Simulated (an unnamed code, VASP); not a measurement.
# GeS (GeS monolayer): VASP beside the unnamed code, part 2 of 2

Wanted: the spread between two codes on one cell, functional and k mesh. The cell is taken from a series of runs on this material, whose earlier steps may have relaxed, scaled, displaced or heated it; both programs get it as it stands.

VASP 6.6.1 and the unnamed code.

So far: The starting structure; VASP: single point, PBE with D3(BJ), spin-orbit coupling.

## 3. The unnamed code: single point, PBE with D3(BJ), spin-orbit coupling

Level of this step: the unnamed code beside VASP: Kohn-Sham DFT, plane waves, PBE with D3(BJ), spin-orbit coupling (unnamed code).

The unnamed code runs on its fully relativistic PAW (standard-fr) files.

The same cell, functional, mesh and smearing now go to the unnamed code, which takes its cutoff from its data sets.

The input, input.yaml:

```yaml
crystal:
  lattice:
    - [4.2368663771, 0.0, 0.0]
    - [0.0, 3.7167684553, 0.0]
    - [0.0, 0.0, 22.0]
  atoms:
    - { symbol: Ge, position: [0.1144673037, 0.0, 0.5578900923] }
    - { symbol: Ge, position: [0.6144673037, 0.5, 0.4421099077] }
    - { symbol: S, position: [0.5055326963, 0.5, 0.5497617411] }
    - { symbol: S, position: [0.0055326963, 0.0, 0.4502382589] }
hamiltonian:
  xc: pbe
  pseudopotentials: { kind: paw_fr }
  dispersion: d3bj
magnetization:
  noncollinear: true
  spin_orbit: true
kpoints:
  mp_grid: { grid: [7, 8, 1] }
  band_path:
    path:
      - [0.0, 0.0, 0.0]
      - [-0.07692, 0.0, 0.0]
      - [-0.15385, 0.0, 0.0]
      - [-0.26923, 0.0, 0.0]
      - [-0.34615, 0.0, 0.0]
      - [-0.38462, 0.0, 0.0]
      - [-0.42308, 0.0, 0.0]
      - [-0.5, 0.0, 0.0]
      - [-0.5, -0.07692, 0.0]
      - [-0.5, -0.19231, 0.0]
      - [-0.5, -0.26923, 0.0]
      - [-0.5, -0.34615, 0.0]
      - [-0.5, -0.46154, 0.0]
      - [-0.5, -0.5, 0.0]
      - [-0.42308, -0.5, 0.0]
      - [-0.30769, -0.5, 0.0]
      - [-0.23077, -0.5, 0.0]
      - [-0.11538, -0.5, 0.0]
      - [-0.03846, -0.5, 0.0]
      - [0.0, -0.5, 0.0]
      - [0.0, -0.38462, 0.0]
      - [0.0, -0.30769, 0.0]
      - [0.0, -0.23077, 0.0]
      - [0.0, -0.11538, 0.0]
      - [0.0, -0.03846, 0.0]
      - [-0.03846, -0.03846, 0.0]
      - [-0.11538, -0.11538, 0.0]
      - [-0.19231, -0.19231, 0.0]
      - [-0.30769, -0.30769, 0.0]
      - [-0.38462, -0.38462, 0.0]
      - [-0.5, -0.5, 0.0]
    npoints: 1
scf:
  occupations: { method: gaussian, width: 0.03 }
  n_extra_bands: 16
efield:
  axis: 3
  dipole_correction: true
  ramp_width: 0.04
output:
  forces: true
  eigenvalues: true
```

Command:

```console
dft run input.yaml --threads 4 --pin off --max-ram 9216MiB --backend cpu --events-out ev --progress --plain --runs-dir out
```

Numbers of over 12 decimals in the logs are rounded to 6 here.

Log:

```text
scf.n_extra_bands = 16 over 40 filled bands (N_el = 40.0): the run solves 56 bands
Engine: dft, aarch64-unknown-linux-gnu
Pseudopotentials: kind: paw_fr
Pseudopotential: Ge, paw_fr, valence charge 14, recommended cutoff 420 eV (normal), Ge.paw#standard-fr
Pseudopotential: S, paw_fr, valence charge 6, recommended cutoff 420 eV (normal), S.paw#standard-fr
Functional definition: PBE
  parameter kappa = 0.804
  parameter beta = 0.066725
  exchange = pbe_x(kappa = kappa, mu = beta*pi^2/3)
  correlation = pbe_c(beta = beta)
non-collinear run that drives no moment, with spin-orbit: no starting moment large enough to seed its density (crystal.atoms[].spin), no starting occupations that ask for one, no magnetisation constraint and no magnetic field, so the semilocal B_xc is pinned to zero
Crystal: 4 atoms, lattice volume = 346.444 Å³
Basis set: ecut = 420 eV, 6771 PW (Γ), exchange–correlation on 60×50×300 points (8 copies of the dense FFT grid, shifted against one another)
Bands: 56, of which v1, the nominal top of the filled ones, is band 40 counted from 1 (39 counted from 0)
Symmetry: 2 space group operations + 2 with time reversal
k-points: 20 of 56 (time reversal used)
Projection manifold: j_resolved (fully-relativistic pseudo-atomic orbitals)
Non-local potential: Ge, projectors of the file, l = 0: 2, l = 1: 4, l = 2: 6, l = 3: 2
Non-local potential: S, projectors of the file, l = 0: 2, l = 1: 4, l = 2: 4
PAW form: soft (Blöchl's): semilocal exchange-correlation on the pseudo side does not see the compensation charge
PAW one-centre angular grid: Ge, 590 points (default); XC on 64 Gauss nodes
PAW one-centre angular grid: S, 110 points (default); XC on 64 Gauss nodes
Initial density: superposition of atomic densities (neutral atoms: chi_scale 0, normalization atom)
Initial wavefunctions: pseudopotential atomic-orbital guess
Functional: x = pbe(κ = 0.804, μ = 0.219515), c = pbe(β = 0.066725)
SCF iter   1: F=—  HF=-10396.620175 eV  |F-HF|=—  |Δ(HF+E_count)|=         —  Δρ=1.81e-2  dr2=1.94e0  dr2_m=0.00e0 (ungated)  ethr=3.10e-3  |M|=0.00e0 ∫|m|=0.00e0 μB  |m|>n=0.0e0 m-floor=0.0e0 τ_xc=0.0e0  β_m=0.30  p=0.000 e·Å  D=3.11e-14 V/Å  ΔV_dip=-0.00 eV  dr2_dipole=5.73e-10  V_vac-E_F(+/−)=5.35/5.35 eV  ⟨swp⟩=9.1  Hψ=5906  notcnv=0  defer=29
efield: sawtooth ramp at fractional position 0.9800 (placed from the atoms, in the widest stretch of the axis that holds none; the zero of the levels goes with the place), width 0.0400; the density the first Hamiltonian is built on has a dipole p = 0.000 e·Å; the dipole correction subtracts the counter field D = 3.11e-14 V/Å, which shifts the + side's vacuum level by -0.00 eV against the − side's; the planar-averaged density in the ramp window peaks in size at 6.6e-7 e/Å³
preconditioner: auto → Resta (q_TF=auto, 1.904 Å⁻¹)  ε∞=1.8  [insulator: Δε(μ)=1.913 eV  Ē_g=10.229 eV  σ=0.030 eV  W_gap=1.00  n_scr=44 (ndim 8)  ℏωp=8.9 eV  f_vac=0.692  D(μ)=0.00/eV (n_scr^D=0)  ε∞_Penn≈1.8  vacuum switching on, ρ_ref=7.6e-3 e/Å³]
spin=Noncollinear: Resta preconditioning applied to the charge; magnetization (m_x, m_y, m_z) channels mix plain (no charge-response kernel on spin).
SCF iter   2: F=—  HF=-10396.176577 eV  |F-HF|=—  |Δ(HF+E_count)|=   4.44e-1  Δρ=1.01e-2  dr2=3.99e-1  dr2_m=0.00e0 (ungated)  ethr=3.10e-3  |M|=0.00e0 ∫|m|=0.00e0 μB  |m|>n=0.0e0 m-floor=0.0e0 τ_xc=0.0e0  β_m=0.41  p=-0.000 e·Å  D=-2.80e-6 V/Å  ΔV_dip=0.00 eV  dr2_dipole=6.65e-10  V_vac-E_F(+/−)=4.85/4.85 eV  ⟨swp⟩=2.0  Hψ=1594  notcnv=0  defer=186
SCF iter   3: F=—  HF=-10396.108931 eV  |F-HF|=—  |Δ(HF+E_count)|=   6.76e-2  Δρ=4.41e-3  dr2=4.83e-2  dr2_m=0.00e0 (ungated)  ethr=9.96e-4  |M|=0.00e0 ∫|m|=0.00e0 μB  |m|>n=0.0e0 m-floor=0.0e0 τ_xc=0.0e0  β_m=0.64  p=0.000 e·Å  D=1.01e-5 V/Å  ΔV_dip=-0.00 eV  dr2_dipole=5.96e-9  V_vac-E_F(+/−)=4.40/4.40 eV  ⟨swp⟩=2.0  Hψ=1355  notcnv=0  defer=186
SCF iter   4: F=—  HF=-10396.110932 eV  |F-HF|=—  |Δ(HF+E_count)|=   2.00e-3  Δρ=4.93e-4  dr2=1.11e-3  dr2_m=0.00e0 (ungated)  ethr=1.21e-4  |M|=0.00e0 ∫|m|=0.00e0 μB  |m|>n=0.0e0 m-floor=0.0e0 τ_xc=0.0e0  β_m=0.73  p=-0.000 e·Å  D=-5.90e-5 V/Å  ΔV_dip=0.00 eV  dr2_dipole=2.29e-7  V_vac-E_F(+/−)=4.13/4.13 eV  ⟨swp⟩=3.0  Hψ=1770  notcnv=0  defer=186
SCF iter   5: F=—  HF=-10396.111112 eV  |F-HF|=—  |Δ(HF+E_count)|=   1.80e-4  Δρ=1.80e-4  dr2=1.56e-4  dr2_m=0.00e0 (ungated)  ethr=2.77e-6  |M|=0.00e0 ∫|m|=0.00e0 μB  |m|>n=0.0e0 m-floor=0.0e0 τ_xc=0.0e0  β_m=0.66  p=0.000 e·Å  D=1.96e-4 V/Å  ΔV_dip=-0.00 eV  dr2_dipole=2.72e-6  V_vac-E_F(+/−)=4.10/4.10 eV  ⟨swp⟩=2.0  Hψ=1741  notcnv=0  defer=186
SCF iter   6: F=—  HF=-10396.111077 eV  |F-HF|=—  |Δ(HF+E_count)|=   3.55e-5  Δρ=5.81e-5  dr2=3.80e-5  dr2_m=0.00e0 (ungated)  ethr=3.91e-7  |M|=0.00e0 ∫|m|=0.00e0 μB  |m|>n=0.0e0 m-floor=0.0e0 τ_xc=0.0e0  β_m=0.65  p=-0.001 e·Å  D=-3.07e-4 V/Å  ΔV_dip=0.01 eV  dr2_dipole=6.68e-6  V_vac-E_F(+/−)=4.10/4.09 eV  ⟨swp⟩=2.0  Hψ=1734  notcnv=0  defer=186
SCF iter   7: F=—  HF=-10396.111021 eV  |F-HF|=—  |Δ(HF+E_count)|=   5.52e-5  Δρ=4.35e-5  dr2=5.17e-5  dr2_m=0.00e0 (ungated)  ethr=9.50e-8  |M|=0.00e0 ∫|m|=0.00e0 μB  |m|>n=0.0e0 m-floor=0.0e0 τ_xc=0.0e0  β_m=0.50  p=0.001 e·Å  D=4.18e-4 V/Å  ΔV_dip=-0.01 eV  dr2_dipole=1.22e-5  V_vac-E_F(+/−)=4.09/4.10 eV  ⟨swp⟩=2.0  Hψ=1307  notcnv=0  defer=186
SCF iter   8: F=—  HF=-10396.111016 eV  |F-HF|=—  |Δ(HF+E_count)|=   5.20e-6  Δρ=1.93e-5  dr2=7.59e-6  dr2_m=0.00e0 (ungated)  ethr=9.50e-8  |M|=0.00e0 ∫|m|=0.00e0 μB  |m|>n=0.0e0 m-floor=0.0e0 τ_xc=0.0e0  β_m=0.59  p=0.000 e·Å  D=1.59e-4 V/Å  ΔV_dip=-0.00 eV  dr2_dipole=1.74e-6  V_vac-E_F(+/−)=4.09/4.10 eV  ⟨swp⟩=2.0  Hψ=1059  notcnv=0  defer=186
SCF iter   9: F=—  HF=-10396.111016 eV  |F-HF|=—  |Δ(HF+E_count)|=   4.23e-7  Δρ=5.91e-6  dr2=6.08e-7  dr2_m=0.00e0 (ungated)  ethr=1.90e-8  |M|=0.00e0 ∫|m|=0.00e0 μB  |m|>n=0.0e0 m-floor=0.0e0 τ_xc=0.0e0  β_m=0.69  p=0.000 e·Å  D=4.17e-5 V/Å  ΔV_dip=-0.00 eV  dr2_dipole=1.28e-7  V_vac-E_F(+/−)=4.09/4.09 eV  ⟨swp⟩=2.0  Hψ=1055  notcnv=0  defer=186
SCF iter  10: F=-10396.111016 eV  HF=-10396.111016 eV  |F-HF|=6.57e-9  |Δ(HF+E_count)|=   1.11e-8  Δρ=9.69e-7  dr2=1.11e-8  dr2_m=0.00e0 (ungated)  ethr=2.50e-10  |M|=0.00e0 ∫|m|=0.00e0 μB  |m|>n=0.0e0 m-floor=0.0e0 τ_xc=0.0e0  p=0.000 e·Å  D=6.59e-6 V/Å  ΔV_dip=-0.00 eV  dr2_dipole=2.40e-9  V_vac-E_F(+/−)=4.09/4.09 eV  ⟨swp⟩=17.4  Hψ=6291  notcnv=0
SCF 1 converged in 10 iterations: F = -10396.111016 eV  dr2 = 1.11e-8
  greatest PAW one-centre occupation: 0.998 electrons in one spin orbital (limit 2), on the Ge atom at site 1 (counted from 0), in its partial waves of l = 2
NSCF: frozen V_eff on 31 k-points
efield: sawtooth ramp at fractional position 0.9800 (kept from the solve that this one continues, or follows in the run), width 0.0400; the density the first Hamiltonian is built on has a dipole p = 0.000 e·Å; the dipole correction subtracts the counter field D = 6.59e-6 V/Å, which shifts the + side's vacuum level by -0.00 eV against the − side's; the planar-averaged density in the ramp window peaks in size at 4.7e-7 e/Å³
SCF converged after 10 iterations
Magnetization: |M| = 0.0000 μB,  M = (+0.0000, +0.0000, +0.0000) μB
Absolute magnetization: 0.0000 μB (∫|m|)
  site 0: m = (+0.0000, +0.0000, +0.0000) μB, |m| = 0.0000 μB  (R = 1.00 Å)
  site 1: m = (+0.0000, +0.0000, +0.0000) μB, |m| = 0.0000 μB  (R = 1.00 Å)
  site 2: m = (+0.0000, +0.0000, +0.0000) μB, |m| = 0.0000 μB  (R = 1.00 Å)
  site 3: m = (+0.0000, +0.0000, +0.0000) μB, |m| = 0.0000 μB  (R = 1.00 Å)
Free energy (F): -10396.111016 eV
Harris-Foulkes:  -10396.111016 eV  (|F-HF|=6.57e-9)
Internal energy: -10396.111016 eV  (E = F + TS)
E sigma→0 (E₀):  -10396.111016 eV
Fermi energy:    -1.182063 eV
Dipole field:    D = -0.000043 V/Å  (p = -0.000083 e·Å, saw-weighted, corrected)
Work function:   Φ+ = 4.0940 eV   Φ− = 4.0931 eV
Levels:          The Fermi level and band energies are counted from a zero that moves with the ramp; work functions are not
--- Per-component energies (eV) ---
  E_band       = -671.534757
  E_kinetic    = 430.707546
  E_local      = -26465.776168  (includes V_loc(G=0)·N_el)
  E_nonlocal   = 885.636806
  E_hartree    = 12698.199908
  E_xc         = -343.803669
  E_vxc        = -301.387072  (∫ρ·V_xc dr)
  E_paw        = -5230.680681  (= ΣΔE_a)
  E_vpaw       = -617.115626  (= ΣTr[D̂ρ^β])
  E_aug_tail   = 0.000591  (compensation charges beyond the density's cutoff)
  E_efield     = 0.000000  (sawtooth field / dipole correction)
  E_vefield    = 0.000000  (∫n·V_field dr)
  E_ewald      = 7630.487331
  E_disp       = -0.882679  (pairwise vdW)
  E_smearing   = -0.000000  (= −TS)
  E_closure    = -0.000000  (closes the sum)
  Σ components = -10396.111016   (vs F -10396.111016, Δ=0.00e0)
--- Forces (eV/Å), atoms counted from 1 ---
  atom   1  Ge     0.04283965     0.00000000    -0.05869151
  atom   2  Ge     0.04282656     0.00000000     0.05859368
  atom   3  S     -0.04285167     0.00000000    -0.05002718
  atom   4  S     -0.04281448     0.00000000     0.05015059
  max |Σ_I F_I| component: 2.56e-5 eV/Å
--- Band table (eV; the first three rows and the last of 20) ---
  k-point 0: bands = [... 36 lower, -3.6188, -3.6188, -2.1047, -2.1047, -0.2659, -0.2659, 1.0031, 1.0031, ... 12 higher]
  k-point 1: bands = [... 36 lower, -3.3653, -3.2944, -2.1923, -2.1888, -0.1486, -0.1477, 1.3326, 1.4590, ... 12 higher]
  k-point 2: bands = [... 36 lower, -2.9734, -2.9201, -2.4852, -2.4768, 0.1874, 0.2164, 0.3219, 0.3595, ... 12 higher]
  k-point 19: bands = [... 36 lower, -3.4391, -3.4359, -3.4022, -3.3984, 1.5923, 1.6182, 1.6347, 1.6499, ... 12 higher]
```

It took 2 min on 4 threads of Arm Neoverse N1, shared host; peak memory 1.9 GiB.

Reading the cycles: dr2 is the Hartree energy of the density residual (eV), the measure of convergence; HF is the Harris–Foulkes estimate of the energy, which meets the free energy F at convergence.

## 4. Differences

Known differences besides the potentials themselves: spin-orbit coupling enters by fully relativistic files in the unnamed code and inside the spheres in VASP; the cutoff is 420 eV in the unnamed code and 610 eV in VASP. Total energies have different zeros and are not compared.

The two programs side by side:

| quantity | unnamed code | VASP | difference |
| --- | --- | --- | --- |
| gap on the k mesh (eV) | 1.606 | 1.604 | +0.002 |

Forces (eV/Å; atoms numbered as in POSCAR):

| atom | unnamed code x, y, z | VASP x, y, z |
| --- | --- | --- |
| Ge1 | 0.043, 0.000, -0.059 | 0.031, 0.000, -0.042 |
| Ge2 | 0.043, 0.000, 0.059 | 0.031, 0.000, 0.042 |
| S3 | -0.043, 0.000, -0.050 | -0.031, 0.000, -0.038 |
| S4 | -0.043, 0.000, 0.050 | -0.031, 0.000, 0.038 |

The forces differ by 11 meV/Å r.m.s., which is 36.7 % of the r.m.s. force of 0.03 eV/Å (both taken over all components). A gap on the mesh is an upper bound, since the band edges may lie between its points.

## 5. Further runs

Further runs change the set-up of one program: the unnamed code's method, potentials or start, or VASP's data sets, cutoff or form of LDA. The table gives the unnamed code less VASP for each quantity, since a change that brings one quantity closer may part another.

| run | r.m.s. force difference (meV/Å) | gap on the k mesh (eV) |
| --- | --- | --- |
| as above | 11 | 0.0016 |
| VASP with the data sets Ge_h and S_h and a cutoff of 660 eV | 13 | -4.2e-4 |

## 6. Summary of results

- difference in gap on the k mesh (single point, PBE with D3(BJ), spin-orbit coupling): 0.0016 eV
- r.m.s. force difference (single point, PBE with D3(BJ), spin-orbit coupling): 11 meV/Å

The r.m.s. force difference is 11 meV/Å (single point, PBE with D3(BJ), spin-orbit coupling), within the 12 meV/Å picked in this series as the mark of a large difference. Single point, PBE with D3(BJ), spin-orbit coupling, VASP with the data sets Ge_h and S_h and a cutoff of 660 eV: the difference in gap on the k mesh goes from 0.0016 to -4.2e-4 eV. 2 further runs of this series are not shown here. How closely two codes agree says nothing of how well the functional describes the real material.

[Lines on the potential files, build, host, timing and source positions are cut from VASP's logs without a mark.]

[Logs are printed without paths, hosts, clocks, repeated set-up lines and the standing remarks that a program may print on its own settings, such as how far it seeks lower states.]

[Hosts, paths, dates, database ids (printed as entryN), source tags and the programs' standing remarks are cut or masked in the printed files.]
